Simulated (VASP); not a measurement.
## Whole or split: adsorption on zinc-blende GaAs(110)

Do small molecules bind whole or split on this face, and how strongly? Model: zinc-blende GaAs(110), 2 x 1, eight layers.

Main program and level: VASP 6.6.1; PBE with D3(BJ); plane waves and PAW (Ga_d, As), in the first sound run; inputs show where later runs differ.

## (1) The starting structure

The cell holds 32 atoms: 16 Ga and 16 As. Its edges and angles: a = 8.090 Å, b = 5.721 Å, c = 28.158 Å, α = 90.0°, β = 90.0°, γ = 90.0°. It derives from GaAs. Vacuum lies along c.

## (2) Relax the state, PBE

State “clean”: the free atoms relax.

Level: PBE with D3(BJ); plane waves and PAW (Ga_d, As).

File INCAR:

```
SYSTEM = GaAs
PREC = Normal
ENCUT = 400
EDIFF = 1E-05
NELM = 120
ISMEAR = 0
SIGMA = 0.05
LREAL = Auto
ALGO = Fast
GGA = PE
IVDW = 12
NBANDS = 168
LASPH = .TRUE.
LORBIT = 11
LWAVE = .FALSE.
LCHARG = .FALSE.
NCORE = 4
IBRION = 2
NSW = 90
ISIF = 2
EDIFFG = -0.04
POTIM = 0.4
MAXMIX = 40
IDIPOL = 3
LDIPOL = .TRUE.
DIPOL = 0.5 0.5 0.5
ISYM = 0
```

File POSCAR:

```
GaAs
1.0
    8.0904838590      0.0000000000      0.0000000000
    0.0000000000      5.7208360000      0.0000000000
    0.0000000000      0.0000000000     28.1583467540
Ga As
16 16
Direct
    0.0000000000      0.0000000000      0.2485941400
    0.0000000000      0.0000000000      0.3922546320
    0.0000000000      0.0000000000      0.5359151230
    0.0000000000      0.0000000000      0.6795756140
    0.5000000000      0.0000000000      0.2485941400
    0.5000000000      0.0000000000      0.3922546320
    0.5000000000      0.0000000000      0.5359151230
    0.5000000000      0.0000000000      0.6795756140
    0.2500000000      0.5000000000      0.3204243860
    0.2500000000      0.5000000000      0.4640848770
    0.2500000000      0.5000000000      0.6077453680
    0.2500000000      0.5000000000      0.7514058600
    0.7500000000      0.5000000000      0.3204243860
    0.7500000000      0.5000000000      0.4640848770
    0.7500000000      0.5000000000      0.6077453680
    0.7500000000      0.5000000000      0.7514058600
    0.2500000000      0.2500000000      0.2485941400
    0.2500000000      0.2500000000      0.3922546320
    0.2500000000      0.2500000000      0.5359151230
    0.2500000000      0.2500000000      0.6795756140
    0.7500000000      0.2500000000      0.2485941400
    0.7500000000      0.2500000000      0.3922546320
    0.7500000000      0.2500000000      0.5359151230
    0.7500000000      0.2500000000      0.6795756140
    0.0000000000      0.7500000000      0.3204243860
    0.0000000000      0.7500000000      0.4640848770
    0.0000000000      0.7500000000      0.6077453680
    0.0000000000      0.7500000000      0.7514058600
    0.5000000000      0.7500000000      0.3204243860
    0.5000000000      0.7500000000      0.4640848770
    0.5000000000      0.7500000000      0.6077453680
    0.5000000000      0.7500000000      0.7514058600
```

File KPOINTS:

```
Automatic mesh
0
Monkhorst-Pack
2 2 1
0 0 0
```

Potentials, in the order of the species: Ga_d and As (PBE family, release 64).

On the command line:

```
$ mpirun -np 4 vasp_std
```

What it wrote:

```text
[banner, memory and clock lines left out]
running    4 mpi-ranks, on    1 nodes
[...]
LDA part: xc-table for (Slater+PW92), standard interpolation
 POSCAR, INCAR and KPOINTS ok, starting setup
[...]
entering main loop
       N       E                     dE             d eps       ncg     rms          rms(c)
DAV:   1     0.260158261882E+04    0.26016E+04   -0.10705E+05   704   0.167E+03
DAV:   2     0.354699436026E+03   -0.22469E+04   -0.21857E+04   752   0.439E+02
DAV:   3    -0.802040712328E+02   -0.43490E+03   -0.41124E+03   792   0.173E+02
DAV:   4    -0.128789239657E+03   -0.48585E+02   -0.47857E+02   848   0.530E+01
[...]
RMM:  19    -0.126767287082E+03   -0.10692E-03   -0.22201E-05   414   0.827E-03    0.182E-03
RMM:  20    -0.126767354392E+03   -0.67310E-04   -0.14267E-05   406   0.648E-03    0.185E-03
RMM:  21    -0.126767358649E+03   -0.42577E-05   -0.54968E-06   394   0.484E-03
   1 F= -.13530331E+03 E0= -.13530331E+03  d E =-.135303E+03
[...]
4 F= -.13696618E+03 E0= -.13696618E+03  d E =-.166287E+01
   5 F= -.13757196E+03 E0= -.13757196E+03  d E =-.605780E+00
   6 F= -.13790216E+03 E0= -.13790216E+03  d E =-.935980E+00
   7 F= -.13790801E+03 E0= -.13790801E+03  d E =-.941824E+00
   8 F= -.13802835E+03 E0= -.13802835E+03  d E =-.120344E+00
   9 F= -.13802858E+03 E0= -.13802858E+03  d E =-.120576E+00
  10 F= -.13806435E+03 E0= -.13806435E+03  d E =-.357721E-01
  11 F= -.13808191E+03 E0= -.13808191E+03  d E =-.533229E-01
  12 F= -.13810876E+03 E0= -.13810876E+03  d E =-.268554E-01
  13 F= -.13811060E+03 E0= -.13811060E+03  d E =-.286907E-01
  14 F= -.13811093E+03 E0= -.13811093E+03  d E =-.290255E-01
  15 F= -.13812451E+03 E0= -.13812451E+03  d E =-.135790E-01
  16 F= -.13812680E+03 E0= -.13812680E+03  d E =-.158690E-01
  17 F= -.13812636E+03 E0= -.13812636E+03  d E =-.154278E-01
  18 F= -.13812736E+03 E0= -.13812736E+03  d E =-.164332E-01
  19 F= -.13813717E+03 E0= -.13813717E+03  d E =-.980976E-02
  20 F= -.13813951E+03 E0= -.13813951E+03  d E =-.121470E-01
  21 F= -.13814271E+03 E0= -.13814271E+03  d E =-.320291E-02
 trial-energy change:   -0.003203  1 .order   -0.003056   -0.004346   -0.001766
 step:   3.3204(harm=  3.8395)  dis= 0.00866  next Energy=  -138.143132 (dE=-0.362E-02)
 reached required accuracy - stopping structural energy minimisation
```

Run time: 12 min. Hardware: 4 MPI ranks of Intel Xeon 6975P-C (Granite Rapids), shared host; peak memory 1.1 GiB; 33 min of CPU time.

Lines that name or quote the potential files are left out of all logs, and their timing lines are given in words.

OUTCAR, selected parts (step 2):

```text
 Edisp (eV)   -8.56406

 Edisp (eV)   -8.56751

  Total     -14.16488    -6.08931    -3.01184    -0.00008    -0.00243     0.00005
  in kB     -17.41335    -7.48579    -3.70256    -0.00010    -0.00299     0.00006
  external pressure =       -9.53 kB  Pullay stress =        0.00 kB

 POSITION                                       TOTAL-FORCE (eV/Angst)
 -----------------------------------------------------------------------------------
      0.00000      0.34096      7.48764         0.000002     -0.004547      0.012860
      8.09048      5.65411     11.09546         0.000002      0.005474      0.000758
      0.00000      5.65861     15.12035         0.000022     -0.017295     -0.023435
      8.09048      5.62462     19.21477         0.000027     -0.009469     -0.025155
      4.04524      0.34100      7.48750         0.000007     -0.002441      0.011585
      4.04524      5.65361     11.09518         0.000003      0.009488      0.001576
      4.04524      5.65861     15.12030         0.000003     -0.016865     -0.022916
      4.04524      5.62462     19.21476        -0.000015     -0.009406     -0.025139
      2.02259      2.76407      8.94366         0.000433     -0.008826      0.024947
      2.02268      2.79818     13.03807        -0.000285     -0.017938      0.022551
      2.02263      2.79358     17.06298         0.000011      0.007795     -0.000790
      2.02262      3.20151     20.67080        -0.000020     -0.005298     -0.013160
      6.06789      2.76407      8.94365        -0.000417     -0.008849      0.024956
      6.06780      2.79819     13.03807         0.000306     -0.017972      0.022571
[...]
-----------------------------------------------------------------------------------
    total drift:                               -0.000001     -0.065975     -0.006073

  FREE ENERGIE OF THE ION-ELECTRON SYSTEM (eV)
  ---------------------------------------------------
  free  energy   TOTEN  =      -138.1427141013 eV

  energy  without entropy=     -138.1427141013  energy(sigma->0) =     -138.14271410

 reached required accuracy - stopping structural energy minimisation

[... 3 further parts left out ...]
[key lines of the parts left out:]
E-fermi :  -0.1463
```

This run gave:

| Quantity | Value |
| --- | --- |
| energy(sigma→0) of the program | -138.1427 eV |
| ionic steps | 21 |

## (3) Potential of the state, PBE

State “clean”: a tighter run that also writes the potential.

Level: PBE with D3(BJ); plane waves and PAW (Ga_d, As).

File INCAR:

```
SYSTEM = GaAs
PREC = Normal
ENCUT = 400
EDIFF = 1E-06
NELM = 120
ISMEAR = 0
SIGMA = 0.05
LREAL = Auto
ALGO = Fast
GGA = PE
IVDW = 12
NBANDS = 168
LASPH = .TRUE.
LORBIT = 11
LWAVE = .FALSE.
LCHARG = .TRUE.
NCORE = 4
IDIPOL = 3
LDIPOL = .TRUE.
DIPOL = 0.5 0.5 0.5
LVHAR = .TRUE.
LVACPOTAV = .TRUE.
NEDOS = 1500
```

File POSCAR:

```
GaAs
1.0
    8.0904838590      0.0000000000      0.0000000000
    0.0000000000      5.7208360000      0.0000000000
    0.0000000000      0.0000000000     28.1583467540
Ga As
16 16
Direct
    0.0000000789      0.0595995707      0.2659120056
    0.9999998757      0.9883357619      0.3940382046
    0.0000000450      0.9891222688      0.5369758431
    0.9999997554      0.9831822610      0.6823828513
    0.4999999614      0.0596064116      0.2659069339
    0.4999998724      0.9882497714      0.3940279387
    0.5000001176      0.9891227618      0.5369739673
    0.5000001576      0.9831818236      0.6823823120
    0.2499962845      0.4831576400      0.3176200453
    0.2500071349      0.4891216171      0.4630267152
    0.2500005165      0.4883172057      0.6059651973
    0.2499999237      0.5596234291      0.7340914965
    0.7500034913      0.4831577519      0.3176199956
    0.7499927319      0.4891217837      0.4630267054
    0.7499996805      0.4883177375      0.6059651827
    0.7499998361      0.5596247431      0.7340920065
    0.2499890385      0.2679983051      0.2405131178
    0.2500003125      0.2394672854      0.3913820944
    0.2500002413      0.2380065875      0.5346954815
    0.2500000678      0.2342966070      0.6778733064
    0.7500110518      0.2679981592      0.2405130749
    0.7499995156      0.2394671435      0.3913821116
    0.7500001618      0.2380061344      0.5346955694
    0.7499999963      0.2342946852      0.6778732087
    0.9999999706      0.7342890870      0.3221289640
    0.0000000031      0.7379948057      0.4653059790
    0.9999999367      0.7395131661      0.6086178032
    0.9999994409      0.7679936396      0.7594871409
    0.4999999646      0.7343136610      0.3221164262
    0.5000000701      0.7380099453      0.4653046005
    0.5000003418      0.7395144026      0.6086169612
    0.5000004230      0.7679938467      0.7594867593
```

KPOINTS is that of step 2.

On the command line:

```
$ mpirun -np 4 vasp_std
```

What it wrote:

```text
[... set-up lines as in an earlier step ...]
 entering main loop
       N       E                     dE             d eps       ncg     rms          rms(c)
DAV:   1     0.260778729057E+04    0.26078E+04   -0.10767E+05   352   0.166E+03
DAV:   2     0.348660444292E+03   -0.22591E+04   -0.21926E+04   384   0.441E+02
DAV:   3    -0.847168560277E+02   -0.43338E+03   -0.41227E+03   400   0.173E+02
DAV:   4    -0.130998299053E+03   -0.46281E+02   -0.45759E+02   432   0.531E+01
[...]
RMM:  21    -0.129575207605E+03   -0.43532E-05   -0.22352E-06   260   0.241E-03    0.249E-04
RMM:  22    -0.129575209125E+03   -0.15206E-05   -0.86844E-07   249   0.176E-03    0.169E-04
RMM:  23    -0.129575209249E+03   -0.12379E-06   -0.41938E-07   245   0.135E-03
 -----------------------------------------------------------------------------
|                                                                             |
|           W    W    AA    RRRRR   N    N  II  N    N   GGGG   !!!           |
|           W    W   A  A   R    R  NN   N  II  NN   N  G    G  !!!           |
|           W    W  A    A  R    R  N N  N  II  N N  N  G       !!!           |
|           W WW W  AAAAAA  RRRRR   N  N N  II  N  N N  G  GGG   !            |
|           WW  WW  A    A  R   R   N   NN  II  N   NN  G    G                |
|           W    W  A    A  R    R  N    N  II  N    N   GGGG   !!!           |
|                                                                             |
|     Did not find any points to average over, which means that no vacuum     |
|     field-free region was found. Please increase the size of  your cell     |
|     in the dimension of the dipole correction to obtain accurate            |
|     workfunction values.                                                    |
|                                                                             |
 -----------------------------------------------------------------------------

   1 F= -.13814271E+03 E0= -.13814271E+03  d E =-.108882E-10
```

Run time: 43 s. Hardware: 4 MPI ranks; peak memory 0.95 GiB.

OUTCAR, selected parts (step 3):

```text
  LATTYP: Found a simple orthorhombic cell.
 ALAT       =     5.7208360000
 B/A-ratio  =     1.4142135623
 C/A-ratio  =     4.9220685148

 Subroutine GETGRP returns: Found  2 space group operations
 (whereof  2 operations were pure point group operations)

The static configuration has the point symmetry C_1h.

 Found      1 irreducible k-points:

   k-points           NKPTS =      1   k-points in BZ     NKDIM =      1   number of bands    NBANDS=    168

   dimension x,y,z NGX =    40 NGY =   28 NGZ =  140
   dimension x,y,z NGXF=    80 NGYF=   56 NGZF=  280

   ENCUT  =  400.0 eV  29.40 Ry    5.42 a.u.  13.19  9.33 45.92*2*pi/ulx,y,z

   NELECT =     288.0000    total number of electrons

 dipolmoment           0.000000      0.000000     -0.000090 electrons x Angstroem

 E-fermi :  -0.1768

 k-point     1 :       0.2500    0.2500    0.0000
  band No.  band energies     occupation
    ...
    140      -1.0200      2.00000
    141      -0.8744      2.00000
    142      -0.8077      2.00000
    143      -0.4158      2.00000
    144      -0.4116      2.00000
    145       1.3643      0.00000
    146       1.3990      0.00000
    147       1.7593      0.00000
    148       1.7843      0.00000
    149       1.9413      0.00000
    ...

 Edisp (eV)   -8.56751

  Total     -14.04234    -5.94932    -2.89009     0.00000    -0.00236     0.00000
  in kB     -17.26271    -7.31369    -3.55288     0.00000    -0.00290     0.00000
  external pressure =       -9.38 kB  Pullay stress =        0.00 kB

 POSITION                                       TOTAL-FORCE (eV/Angst)
 -----------------------------------------------------------------------------------
      0.00000      0.34096      7.48764        -0.000000     -0.004412      0.014127
      8.09048      5.65411     11.09546        -0.000000      0.005681      0.002881
      0.00000      5.65861     15.12035        -0.000000     -0.018476     -0.024301
      8.09048      5.62462     19.21477        -0.000000     -0.008081     -0.026570
      4.04524      0.34100      7.48750        -0.000000     -0.002418      0.012878
      4.04524      5.65361     11.09518        -0.000000      0.009240      0.003669
      4.04524      5.65861     15.12030        -0.000000     -0.018069     -0.023784
      4.04524      5.62462     19.21476        -0.000000     -0.008011     -0.026548
      2.02259      2.76407      8.94366         0.000236     -0.007645      0.026398
      2.02268      2.79818     13.03807        -0.000288     -0.019112      0.023454
      2.02263      2.79358     17.06298         0.000009      0.007835     -0.002944
      2.02262      3.20151     20.67080        -0.000025     -0.005181     -0.014418
      6.06789      2.76407      8.94365        -0.000236     -0.007645      0.026398
      6.06780      2.79819     13.03807         0.000288     -0.019112      0.023454
      6.06786      2.79359     17.06298        -0.000009      0.007835     -0.002944
      6.06786      3.20152     20.67082         0.000025     -0.005181     -0.014418
      2.02253      1.53317      6.77245         0.000759      0.019851      0.013734
      2.02262      1.36995     11.02067         0.001283      0.011026      0.008375
      2.02262      1.36160     15.05614         0.000021      0.001859      0.002444
      2.02262      1.34037     19.08779        -0.000006     -0.007263     -0.027192
      6.06795      1.53317      6.77245        -0.000759      0.019851      0.013734
      6.06786      1.36995     11.02067        -0.001283      0.011026      0.008375
      6.06786      1.36159     15.05614        -0.000021      0.001859      0.002444
      6.06786      1.34036     19.08779         0.000006     -0.007263     -0.027192
      8.09048      4.20075      9.07062        -0.000000     -0.007738      0.028327
      0.00000      4.22195     13.10225        -0.000000      0.002485     -0.002267
      8.09048      4.23063     17.13767        -0.000000      0.008534     -0.006916
      8.09048      4.39357     21.38590        -0.000000      0.020736     -0.013040
      4.04524      4.20089      9.07027        -0.000000     -0.012697      0.023979
      4.04524      4.22203     13.10221        -0.000000      0.001295     -0.002032
      4.04524      4.23064     17.13765        -0.000000      0.008460     -0.007042
      4.04525      4.39357     21.38589        -0.000000      0.020731     -0.013061
 -----------------------------------------------------------------------------------
    total drift:                                0.000831     -0.060313     -0.005617

  FREE ENERGIE OF THE ION-ELECTRON SYSTEM (eV)
  ---------------------------------------------------
  free  energy   TOTEN  =      -138.1427148089 eV

  energy  without entropy=     -138.1427148089  energy(sigma->0) =     -138.14271481

 vacuum level on the upper side and lower side of the slab         4.885         4.885

 total charge
# of ion       s       p       d       tot
------------------------------------------
    1        0.953   0.662   9.970  11.585
    2        0.887   0.762   9.987  11.636
    3        0.886   0.767   9.988  11.641
    4        0.885   0.750   9.987  11.622
    5        0.953   0.662   9.970  11.585
    6        0.887   0.762   9.987  11.636
    7        0.886   0.767   9.988  11.641
    8        0.885   0.750   9.987  11.622
    9        0.885   0.750   9.987  11.622
   10        0.886   0.767   9.988  11.641
   11        0.887   0.762   9.987  11.636
   12        0.953   0.662   9.970  11.585
   13        0.885   0.750   9.987  11.622
   14        0.886   0.767   9.988  11.641
   15        0.887   0.762   9.987  11.636
   16        0.953   0.662   9.970  11.585
   17        1.264   1.466   0.025   2.755
   18        1.216   1.562   0.029   2.808
   19        1.215   1.571   0.030   2.815
   20        1.218   1.563   0.030   2.811
   21        1.264   1.466   0.025   2.755
   22        1.216   1.562   0.029   2.808
   23        1.215   1.571   0.030   2.815
   24        1.218   1.563   0.030   2.811
   25        1.218   1.563   0.030   2.811
   26        1.215   1.571   0.030   2.815
   27        1.216   1.562   0.029   2.808
   28        1.264   1.466   0.025   2.755
   29        1.218   1.563   0.030   2.811
   30        1.215   1.571   0.030   2.815
   31        1.216   1.562   0.029   2.808
   32        1.264   1.466   0.025   2.755
--------------------------------------------------
tot         34.094  36.416 160.185 230.695

[... 1 part as in an earlier step ...]

[... 3 further parts left out ...]
```

This run gave:

| Quantity | Value |
| --- | --- |
| energy(sigma→0) of the program | -138.1427 eV |

(Part 1 of 3 ends here.)

[Lines on the potential files, build, host, timing and source positions are cut from VASP's logs without a mark.]

[Logs are printed without paths, hosts, clocks, repeated set-up lines and the standing remarks that a program may print on its own settings, such as how far it seeks lower states.]

[Hosts, paths, dates, database ids (printed as entryN), source tags and the programs' standing remarks are cut or masked in the printed files.]

[In band tables of VASP the shares of atoms and orbitals are scaled to a sum of 1 inside the atoms' spheres.]
